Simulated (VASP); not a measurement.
# Sn2CS2 in VASP: single point with HSE06

Aim: the single point of Sn2CS2 with HSE06.

Everything below comes from runs of VASP 6.6.1. Logs are shortened: lines on timing, memory, paths and dates and some standing lists are left out, and cuts for length are marked.

## 1. The cell of the first run

The cell holds a slab with vacuum, 5 atoms: a = 3.575 Å, b = 3.575 Å, c = 36.400 Å, α = 90.00°, β = 90.00°, γ = 120.00°.

## 2. Single point, HSE06

File POSCAR:

```
Sn2CS2
1.0
    3.5750726485      0.0000000000      0.0000000000
   -1.7875363243      3.0961037340      0.0000000000
    0.0000000000      0.0000000000     36.4000000000
Sn S C
2 2 1
Direct
    0.0000000000      0.0000000000      0.4507058790
    0.6666666667      0.3333333333      0.5876861316
    0.3333333333      0.6666666667      0.4921120920
    0.6666666667      0.3333333333      0.4096454709
    0.3333333333      0.6666666667      0.5903545291
```

File INCAR.step1:

```
SYSTEM = Sn2CS2
PREC = Accurate ; ENCUT = 520
EDIFF = 1E-5 ; ISMEAR = 0
SIGMA = 0.01 ; LREAL = .FALSE.
LASPH = .TRUE. ; NELM = 100
ALGO = Normal ; ISIF = 2
LWAVE = .TRUE. ; LCHARG = .FALSE.
LDIPOL = .TRUE. ; IDIPOL = 3
DIPOL = 0.5 0.5 0.506 ; NBANDS = 30
GGA = PE ; LUSENCCL = .FALSE.
```

File INCAR.step2:

```
SYSTEM = Sn2CS2
PREC = Accurate ; ENCUT = 520
EDIFF = 1E-6 ; ISMEAR = 0
SIGMA = 0.01 ; LREAL = .FALSE.
LASPH = .TRUE. ; NELM = 100
ALGO = Normal ; ISIF = 2
LWAVE = .FALSE. ; LCHARG = .FALSE.
LDIPOL = .TRUE. ; IDIPOL = 3
DIPOL = 0.5 0.5 0.506 ; GGA = PE
LHFCALC = .TRUE. ; HFSCREEN = 0.2079
PRECFOCK = Fast ; NBANDS = 30
ISTART = 1 ; LUSENCCL = .FALSE.
```

File KPOINTS:

```
regular mesh
0
G
  3 3 1
  0 0 0
```

Potentials or basis: VASP PAW PBE potentials, release 64 (Sn_d, S, C).

Launch:

```bash
$ cat potpaw_PBE.64/Sn_d/POTCAR potpaw_PBE.64/S/POTCAR potpaw_PBE.64/C/POTCAR > POTCAR
$ cp INCAR.step1 INCAR
$ mpirun -np 1 vasp_std > vasp.out
$ cp INCAR.step2 INCAR
$ mpirun -np 1 vasp_std > vasp.out
```

OUTCAR:

```text
SYSTEM = Sn2CS2
   PREC = Accurate
   ENCUT = 520
   EDIFF = 1E-6
   ISMEAR = 0
   LREAL = .FALSE.
   LASPH = .TRUE.
   NELM = 100
   ISIF = 2
   GGA = PE
   LHFCALC = .TRUE.
   HFSCREEN = 0.2079
   PRECFOCK = Fast
   ISTART = 1

 ion  position               nearest neighbor table
   1  0.000  0.000  0.451-   4 2.55   4 2.55   4 2.55   3 2.56   3 2.56   3 2.56
   2  0.667  0.333  0.588-   5 2.07   5 2.07   5 2.07
   3  0.333  0.667  0.492-   1 2.56   1 2.56   1 2.56
   4  0.667  0.333  0.410-   1 2.55   1 2.55   1 2.55
   5  0.333  0.667  0.590-   2 2.07   2 2.07   2 2.07

  LATTYP: Found a hexagonal cell.
 ALAT       =     3.5750726485
 C/A-ratio  =    10.1816112787

  Lattice vectors:

 A1 = (   3.5750726485,   0.0000000000,   0.0000000000)
 A2 = (  -1.7875363243,   3.0961037340,   0.0000000000)
 A3 = (   0.0000000000,   0.0000000000,  36.4000000000)

Analysis of symmetry for initial positions (statically):
=====================================================================
 Subroutine PRICEL returns:
 Original cell was already a primitive cell.

 Routine SETGRP: Setting up the symmetry group for a
 hexagonal supercell.

 Subroutine GETGRP returns: Found  6 space group operations
 (whereof  6 operations were pure point group operations)
 out of a pool of 24 trial point group operations.

The static configuration has the point symmetry C_3v.

Analysis of symmetry for dynamics (positions and initial velocities):
=====================================================================
 Subroutine PRICEL returns:
 Original cell was already a primitive cell.

 Routine SETGRP: Setting up the symmetry group for a
 hexagonal supercell.

 Subroutine GETGRP returns: Found  6 space group operations
 (whereof  6 operations were pure point group operations)
 out of a pool of 24 trial point group operations.

The dynamic configuration has the point symmetry C_3v.

 Subroutine INISYM returns: Found  6 space group operations
 (whereof  6 operations are pure point group operations),
 and found     1 'primitive' translations

----------------------------------------------------------------------------------------

                                     Primitive cell

  volume of cell :     402.9042

  direct lattice vectors                    reciprocal lattice vectors
     3.575072648  0.000000000  0.000000000     0.279714596  0.161493297 -0.000000000
    -1.787536324  3.096103734  0.000000000     0.000000000  0.322986594  0.000000000
     0.000000000  0.000000000 36.400000000     0.000000000 -0.000000000  0.027472527

  length of vectors
     3.575072648  3.575072649 36.400000000     0.322986594  0.322986594  0.027472527

  position of ions in fractional coordinates (direct lattice)
     0.000000000  0.000000000  0.450705879
     0.666666667  0.333333333  0.587686132
     0.333333333  0.666666667  0.492112092
     0.666666667  0.333333333  0.409645471
     0.333333333  0.666666667  0.590354529

  ion indices of the primitive-cell ions
   primitive index   ion index
                 1           1
                 2           2
                 3           3
                 4           4
                 5           5

----------------------------------------------------------------------------------------

 KPOINTS: regular mesh

Automatic generation of k-mesh.
 Grid dimensions read from file:
 generate k-points for:    3    3    1

 Generating k-lattice:

  Cartesian coordinates                     Fractional coordinates (reciprocal lattice)
     0.093238199  0.053831099 -0.000000000     0.333333333  0.000000000  0.000000000
     0.000000000  0.107662198  0.000000000     0.000000000  0.333333333  0.000000000
     0.000000000 -0.000000000  0.027472527     0.000000000  0.000000000  1.000000000

  Length of vectors
     0.107662198  0.107662198  0.027472527

  Shift w.r.t. Gamma in fractional coordinates (k-lattice)
     0.000000000  0.000000000  0.000000000

 Subroutine IBZKPT returns following result:
 ===========================================

 Found      3 irreducible k-points:

 Following reciprocal coordinates:
            Coordinates               Weight
  0.000000  0.000000  0.000000      1.000000
  0.333333  0.000000  0.000000      6.000000
  0.333333  0.333333  0.000000      2.000000
   k-points           NKPTS =      3   k-points in BZ     NKDIM =      9   number of bands    NBANDS=     30
   number of dos      NEDOS =    301   number of ions     NIONS =      5
   total plane-waves  NPLWV = 219520
   dimension x,y,z NGX =    28 NGY =   28 NGZ =  280
   dimension x,y,z NGXF=    56 NGYF=   56 NGZF=  560
   ions per type =               2   2   1
   NGX,Y,Z   is equivalent  to a cutoff of  13.02, 13.02, 12.79 a.u.
   NGXF,Y,Z  is equivalent  to a cutoff of  26.04, 26.04, 25.58 a.u.
 SYSTEM =  Sn2CS2
   PREC   = accura    normal or accurate (medium, high low for compatibility)
   ISTART =      1    job   : 0-new  1-cont  2-samecut
   ICHARG =      0    charge: 1-file 2-atom 10-const
   ISPIN  =      1    spin polarized calculation?
   LNONCOLLINEAR =      F non collinear calculations
   LSORBIT =      F    spin-orbit coupling
   LASPH  =      T    aspherical Exc in radial PAW
   ENCUT  =  520.0 eV  38.22 Ry    6.18 a.u.   6.65  6.65 67.68*2*pi/ulx,y,z
   NELM   =    100;   NELMIN=  2; NELMDL=  0     # of ELM steps
   EDIFF  = 0.1E-05   stopping-criterion for ELM
   LREAL  =      F    real-space projection
   EDIFFG = 0.1E-04   stopping-criterion for IOM
   NSW    =      0    number of steps for IOM
   IBRION =     -1    ionic relax: 0-MD 1-quasi-New 2-CG
   NFREE  =      0    steps in history (QN), initial steepest desc. (CG)
   ISIF   =      2    stress and relaxation
   ISYM   =      3    0-nonsym 1-usesym 2-fastsym
   POTIM  = 0.5000    time-step for ionic-motion
   TEBEG  =    0.0;   TEEND  =   0.0 temperature during run
   PSTRESS=    0.0 pullay stress
   NELECT =      44.0000    total number of electrons
   NUPDOWN=      -1.0000    fix difference up-down
   EMIN   =  10.00;   EMAX   =-10.00  energy-range for DOS
   EFERMI =   0.00;   METHOD = LEGACY
   ISMEAR =     0;   SIGMA  =   0.01  broadening in eV -4-tet -1-fermi 0-gaus
   EFERMI_NEDOS =   21; number of points for ismear=-14 and -15
   IALGO  =     38    algorithm
   IMIX   =      1    mixing-type and parameters
     AMIX     =   0.40;   BMIX     =  1.00
     AMIX_MAG =   1.60;   BMIX_MAG =  1.00
  volume/ion in A,a.u.               =      80.58       543.79
  Fermi-wavevector in a.u.,A,eV,Ry     =   0.782513  1.478736  8.331218  0.612327
  Thomas-Fermi vector in A             =   1.886252
   LORBIT       =      0    0 simple, 1 ext, 2 COOP (PROOUT), +10 PAW based schemes
   GGA     = PE    functional components
   LHFCALC =     T    Hartree Fock is set to
   PRECFOCK=fast      Normal, Fast or Accurate (Low or Medium for compatibility)
   ENCUT4O =  -1.0   cutoff for four orbital integrals eV
   NKREDX  =     1    reduce k-point grid by
   NKREDY  =     1    reduce k-point grid by
   NKREDZ  =     1    reduce k-point grid by
   AEXX    =    0.2500 exact exchange contribution
   HFSCREEN=    0.2079 screening length (either q_TF or 0.3 A-1)
   HFSCREENC=   0.2079 screening length for correlation (either q_TF or 0.3 A-1)
   ENCUTFOCK=  -1.0 apply spherical cutoff to Coloumb kernel
   IVDW    =     0    specifies the selected vdW correction
   LEPSILON=     F    determine dielectric tensor
   LRPA    =     F    only Hartree local field effects (RPA)
 non-spin polarized calculation
 Gauss-broadening in eV      SIGMA  =   0.01
  energy-cutoff  :      520.00
  volume of cell :      402.90
 maximum number of plane-waves:     10959
 NGX is ok and might be reduce to    28
  NGX = 16; NGY = 16; NGZ =162

 number of electron      44.0000001 magnetization

 dipolmoment           0.000000      0.000000      0.003260 electrons x Angstroem

 Free energy of the ion-electron system (eV)
  ---------------------------------------------------
  ext. energy  EPLUGINS =         0.00000000
  ---------------------------------------------------
  free energy    TOTEN  =       -27.89138792 eV

  energy without entropy =      -27.89138792  energy(sigma->0) =      -27.89138792

 E-fermi :  -1.8974     XC(G=0):  -2.4327

 val. band max:       -2.0206677722   @ k =   0.3333   0.3333   0.0000
 cond. band min:      -1.3569670596   @ k =   0.3333   0.0000   0.0000
 fundamental gap:      0.6637007125
 Fermi energy:        -1.8973932804

 k-point     1 :       0.0000    0.0000    0.0000
  band No.  band energies     occupation
      1     -27.2536      2.00000
      2     -27.2536      2.00000
      3     -27.1884      2.00000
      4     -27.1579      2.00000
      5     -27.1579      2.00000
      6     -25.4216      2.00000
[... 22 lines left out ...]
     29       2.7153      0.00000
     30       2.8959      0.00000

 k-point     2 :       0.3333    0.0000    0.0000
  band No.  band energies     occupation
      1     -27.3289      2.00000
      2     -27.2205      2.00000
      3     -27.1941      2.00000
      4     -27.1360      2.00000
      5     -27.1306      2.00000
      6     -25.3568      2.00000
[... 22 lines left out ...]
     29       3.7070      0.00000
     30       4.0802      0.00000

 k-point     3 :       0.3333    0.3333    0.0000
  band No.  band energies     occupation
      1     -27.2890      2.00000
      2     -27.2875      2.00000
      3     -27.1545      2.00000
      4     -27.1544      2.00000
      5     -27.1262      2.00000
      6     -25.2986      2.00000
[... 22 lines left out ...]
     29       4.9407      0.00000
     30       5.7599      0.00000

------------------------ aborting loop because EDIFF is reached ----------------------------------------

 vacuum level on the upper side and lower side of the slab       (xc-potential included)         0.027        -0.025

  FORCE on cell =-STRESS in cart. coord.  units (eV):
  Direction    XX          YY          ZZ          XY          YZ          ZX
  --------------------------------------------------------------------------------------
  -------------------------------------------------------------------------------------
  Total        1.3336236      1.3336236     -0.0112217     -0.0000000      0.0000000     -0.0000000
  in kB        5.3032501      5.3032501     -0.0446237     -0.0000000      0.0000000     -0.0000000
  external PRESSURE =       3.5206255 kB  Pullay stress =       0.0000000 kB

 VOLUME and BASIS-vectors are now :
 -----------------------------------------------------------------------------
  energy-cutoff  :      520.00
  volume of cell :      402.90
      direct lattice vectors                 reciprocal lattice vectors
     3.575072648  0.000000000  0.000000000     0.279714596  0.161493297 -0.000000000
    -1.787536324  3.096103734  0.000000000     0.000000000  0.322986594  0.000000000
     0.000000000  0.000000000 36.400000000     0.000000000 -0.000000000  0.027472527

 POSITION                                       TOTAL-FORCE (eV/Angst)
 -----------------------------------------------------------------------------------
      0.00000      0.00000     16.40569         0.000000     -0.000000      0.003914
      1.78754      1.03203     21.39178        -0.000000     -0.000000      0.337468
     -0.00000      2.06407     17.91288         0.000000     -0.000000     -0.560187
      1.78754      1.03203     14.91110         0.000000     -0.000000      0.289617
     -0.00000      2.06407     21.48890        -0.000000      0.000000     -0.070811
 -----------------------------------------------------------------------------------
    total drift:                                0.000001     -0.000001      0.002456

  FREE ENERGIE OF THE ION-ELECTRON SYSTEM (eV)
  ---------------------------------------------------
  free  energy   TOTEN  =       -27.8913879158 eV

  energy  without entropy=      -27.8913879158  energy(sigma->0) =      -27.89138792

 vacuum level on the upper side and lower side of the slab         2.920         2.866
```

Wall time 4.1 min (1 × NVIDIA H100 80GB with 1 thread of AMD EPYC 7R13 (Zen 3), shared host); peak memory 1.4 GiB.

What came out:

```
Free energy            : -27.8914 eV
Largest force          : 0.560 eV/Å
Band gap on the k mesh : 0.66 eV (least direct gap 1.18 eV)
```

Forces in eV/Å, atoms in the order of the input:
```
Sn   0.000  0.000  0.004
Sn   0.000  0.000  0.337
S    0.000  0.000 -0.560
S    0.000  0.000  0.290
C    0.000  0.000 -0.071
```

Caveat: the k points lie up to 0.68 Å⁻¹ apart; the PAW data sets were made with another functional, which shifts forces and pressure a little; spin-orbit coupling is left out, which moves the levels of the heavy elements.
